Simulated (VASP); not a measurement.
Calculation: PBE GGA + U (Dudarev), VASP's PBE PAW potentials (set 64) (plane waves; VASP).

Input for VASP

**KPOINTS**
```
Regular mesh
0
G
10 10 10
0 0 0
```

INCAR:
```
! general
SYSTEM    = NiO
PREC      = Accurate
ENCUT     = 520
LREAL     = .FALSE.
LASPH     = .TRUE.   ! aspherical one-centre terms

! electronic loop
EDIFF     = 1E-7   ! SCF stop (eV)
NELM      = 100   ! most electronic steps
ALGO      = Normal   ! blocked Davidson
LMAXMIX   = 4   ! l cut-off of mixed one-centre charges

! smearing
ISMEAR    = -5   ! tetrahedra, Bloechl

! functional
GGA       = PE

! spin
ISPIN     = 2   ! spin-polarised
MAGMOM    = 1.7 -1.7 2*0.0

! DFT+U
LDAU      = .TRUE.
LDAUTYPE  = 2   ! Dudarev
LDAUL     = 2 -1
LDAUU     = 6.2 0
LDAUJ     = 0 0
LDAUPRINT = 1

! ions
ISIF      = 2   ! forces and stress, cell fixed

! output
LWAVE     = .FALSE.
LCHARG    = .TRUE.
LORBIT    = 11   ! lm-projected
NEDOS     = 601   ! DOS grid
```

### POSCAR
```
NiO
1
    4.1835330848     2.0909254052     2.0909254052
    2.0909254052     4.1835330848     2.0909254052
    2.0909254052     2.0909254052     4.1835330848
Ni O
2 2
Direct
  0.0000000000   0.0000000000   1.0000000000
  0.5000000000   0.5000000000   0.5000000000
  0.2500000000   0.2500000000   0.2500000000
  0.7500000000   0.7500000000   0.7500000000
```

POTCAR, in this order: Ni O (PBE.64 set). Program: vasp_std.

The resulting files:

OUTCAR:
```
 ion  position               nearest neighbor table
   1  0.000  0.000  0.000-   4 2.09   4 2.09   4 2.09   3 2.09   3 2.09   3 2.09   2 2.96   2 2.96
                             2 2.96   2 2.96   2 2.96   2 2.96
   2  0.500  0.500  0.500-   3 2.09   3 2.09   3 2.09   4 2.09   4 2.09   4 2.09   1 2.96   1 2.96
                             1 2.96   1 2.96   1 2.96   1 2.96
   3  0.250  0.250  0.250-   1 2.09   1 2.09   1 2.09   2 2.09   2 2.09   2 2.09
   4  0.750  0.750  0.750-   2 2.09   2 2.09   2 2.09   1 2.09   1 2.09   1 2.09
  LATTYP: Found a trigonal (rhomboedric) cell.
 ALAT       =     5.1230739963
 COS(alpha) =     0.8331545483
 Subroutine PRICEL returns following result:
  LATTYP: Found a trigonal (rhomboedric) cell.
 ALAT       =     2.9582047332
 COS(alpha) =     0.4995978415
 Subroutine GETGRP returns: Found 12 space group operations
The static configuration has the point symmetry D_3d.
The dynamic configuration has the point symmetry D_3d.
The overall configuration has the point symmetry D_3d.
 Subroutine INISYM returns: Found 12 space group operations
 Subroutine IBZKPT returns following result:
 Found    116 irreducible k-points:

 Following reciprocal coordinates:
            Coordinates               Weight
  0.000000  0.000000  0.000000      1.000000
  0.100000  0.000000  0.000000      6.000000
  0.200000  0.000000  0.000000      6.000000
  0.300000 -0.000000 -0.000000      6.000000
  0.400000 -0.000000 -0.000000      6.000000
  0.500000 -0.000000  0.000000      3.000000
  0.100000  0.100000  0.000000      6.000000
  0.200000  0.100000  0.000000     12.000000
  0.300000  0.100000 -0.000000     12.000000
  0.400000  0.100000  0.000000     12.000000
  0.500000  0.100000 -0.000000     12.000000
 -0.400000  0.100000  0.000000     12.000000
 -0.300000  0.100000  0.000000     12.000000
 -0.200000  0.100000  0.000000     12.000000
 -0.100000  0.100000  0.000000      6.000000
  0.200000  0.200000  0.000000      6.000000
...
```

OSZICAR:
```
       N       E                     dE             d eps       ncg     rms          rms(c)
DAV:   1     0.256835717760E+03    0.25684E+03   -0.16145E+04  9496   0.213E+03
DAV:   2     0.105726803033E+02   -0.24626E+03   -0.22972E+03  9700   0.400E+02
DAV:   3    -0.184824713163E+02   -0.29055E+02   -0.27979E+02 10456   0.162E+02
DAV:   4    -0.192585188608E+02   -0.77605E+00   -0.77350E+00 10284   0.277E+01
DAV:   5    -0.192759826457E+02   -0.17464E-01   -0.17458E-01 11124   0.400E+00    0.217E+01
DAV:   6    -0.185791857439E+02    0.69680E+00   -0.36390E+01 14652   0.130E+02    0.239E+01
DAV:   7    -0.201455496216E+02   -0.15664E+01   -0.58055E+00 11788   0.460E+01    0.131E+01
DAV:   8    -0.202764513615E+02   -0.13090E+00   -0.18841E+00 13528   0.317E+01    0.948E+00
DAV:   9    -0.204881177287E+02   -0.21167E+00   -0.40473E-01 13580   0.211E+01    0.207E+00
DAV:  10    -0.204732847179E+02    0.14833E-01   -0.21734E-01 14376   0.885E+00    0.538E-01
DAV:  11    -0.204776623386E+02   -0.43776E-02   -0.49716E-02  9652   0.217E+00    0.185E-01
DAV:  12    -0.204784065851E+02   -0.74425E-03   -0.13634E-03 16528   0.712E-01    0.111E-01
DAV:  13    -0.204787082494E+02   -0.30166E-03   -0.10617E-03 13432   0.980E-01    0.105E-01
DAV:  14    -0.204787112267E+02   -0.29774E-05   -0.29796E-04 13828   0.409E-01    0.413E-02
DAV:  15    -0.204787109304E+02    0.29632E-06   -0.97383E-05 13048   0.141E-01    0.114E-02
DAV:  16    -0.204787137106E+02   -0.27802E-05   -0.60774E-06 13448   0.422E-02    0.619E-03
DAV:  17    -0.204787154763E+02   -0.17657E-05   -0.17779E-06 15460   0.416E-02    0.407E-03
DAV:  18    -0.204787157714E+02   -0.29512E-06   -0.73660E-07 12788   0.121E-02    0.249E-03
DAV:  19    -0.204787159780E+02   -0.20660E-06   -0.46887E-07 11892   0.194E-02    0.164E-03
DAV:  20    -0.204787159979E+02   -0.19882E-07   -0.16314E-07  6116   0.571E-03
   1 F= -.20478716E+02 E0= -.20478716E+02  d E =0.000000E+00  mag=    -0.0000
```

File OUTCAR:
```
------------------------ aborting loop because EDIFF is reached ----------------------------------------
  FORCE on cell =-STRESS in cart. coord.  units (eV):
  Direction    XX          YY          ZZ          XY          YZ          ZX
  --------------------------------------------------------------------------------------
  Total       -0.0456983     -0.0456983     -0.0456983     -0.0064601     -0.0064601     -0.0064601
  in kB       -1.9987081     -1.9987081     -1.9987081     -0.2825472     -0.2825472     -0.2825472
  external PRESSURE =      -1.9987081 kB  Pullay stress =       0.0000000 kB
  volume of cell :       36.63
      direct lattice vectors                 reciprocal lattice vectors
     4.183533085  2.090925405  2.090925405     0.358428521 -0.119444140 -0.119444140
     2.090925405  4.183533085  2.090925405    -0.119444140  0.358428521 -0.119444140
     2.090925405  2.090925405  4.183533085    -0.119444140 -0.119444140  0.358428521
 POSITION                                       TOTAL-FORCE (eV/Angst)
 -----------------------------------------------------------------------------------
      0.00000      0.00000      0.00000         0.000000     -0.000000     -0.000000
      4.18269      4.18269      4.18269         0.000000      0.000000     -0.000000
      2.09135      2.09135      2.09135        -0.000000     -0.000000     -0.000000
      6.27404      6.27404      6.27404         0.000000      0.000000      0.000000
 -----------------------------------------------------------------------------------
    total drift:                                0.000000     -0.000000     -0.000000
  FREE ENERGIE OF THE ION-ELECTRON SYSTEM (eV)
  ---------------------------------------------------
  free  energy   TOTEN  =       -20.4787159979 eV

  energy  without entropy=      -20.4787159979  energy(sigma->0) =      -20.47871600

 total charge

# of ion       s       p       d       tot
------------------------------------------
    1        0.340   0.418   8.239   8.997
    2        0.340   0.418   8.239   8.997
    3        1.550   3.471   0.000   5.021
    4        1.550   3.471   0.000   5.021
--------------------------------------------------
tot          3.779   7.778  16.478  28.036

 magnetization (x)

# of ion       s       p       d       tot
------------------------------------------
    1       -0.002  -0.005   1.756   1.749
    2        0.002   0.005  -1.756  -1.749
    3        0.000   0.000   0.000   0.000
    4        0.000   0.000   0.000   0.000
--------------------------------------------------
tot          0.000   0.000   0.000   0.000
```
(Selected blocks of OUTCAR.)

OUTCAR:
```
 val. band max:        6.2158857551   @ k =   0.5000   0.5000   0.5000

 cond. band min:       9.5971464827   @ k =   0.0000   0.0000   0.0000


 Fermi energy:         6.2621742055

 spin component 1

 k-point     1 :       0.0000    0.0000    0.0000
  band No.  band energies     occupation
      1     -11.9989      1.00000
      2     -10.5667      1.00000
      3      -0.7120      1.00000
      4       0.0352      1.00000
      5       0.0353      1.00000
      6       1.9936      1.00000
      7       1.9936      1.00000
      8       2.2267      1.00000
      9       2.9952      1.00000
     10       2.9955      1.00000
     11       4.2194      1.00000
     12       5.4289      1.00000
     13       5.4289      1.00000
     14       5.4367      1.00000
     15       5.4647      1.00000
     16       5.4648      1.00000
     17       9.5971      0.00000
     18      10.5518      0.00000
     19      10.5524      0.00000
     20      13.5501      0.00000

 k-point     2 :       0.1000    0.0000    0.0000
  band No.  band energies     occupation
      1     -11.8925      1.00000
      2     -10.5584      1.00000
      3      -0.5416      1.00000
      4       0.0481      1.00000
      5       0.0614      1.00000
      6       1.9049      1.00000
      7       1.9865      1.00000
      8       2.2389      1.00000
      9       2.8560      1.00000
     10       3.0397      1.00000
     11       4.1914      1.00000
     12       4.6455      1.00000
     13       5.1574      1.00000
     14       5.2621      1.00000
     15       5.6549      1.00000
     16       5.7429      1.00000
     17      10.1453      0.00000
     18      10.5299      0.00000
     19      10.5385      0.00000
     20      14.1599      0.00000

 k-point     3 :       0.2000    0.0000    0.0000
  band No.  band energies     occupation
      1     -11.6025      1.00000
      2     -10.5322      1.00000
      3      -0.2404      1.00000
...
```

The compound is NiO in the rock salt, AFM-II order structure. It was relaxed first.
